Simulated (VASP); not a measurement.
Calculation: r2SCAN meta-GGA, VASP's PBE PAW potentials (set 64) (plane waves; VASP).

Gaps are without spin-orbit coupling.

| Item | Value |
|---|---|
| volume per atom | 30.53 Å^3/atom |
| band gap (over mesh and band path) | 2.37 eV |
| smallest direct gap (over mesh and band path) | 2.45 eV |

Q: Which relaxed crystal gives these values?
A) BaHfO3, Pm-3m (221)
B) BaS3, P-42_1m (113)
C) BeBr2, Ibam (72)
D) Mg4Te3S, Pmm2 (25)

A: D, Mg4Te3S, Pmm2 (25)
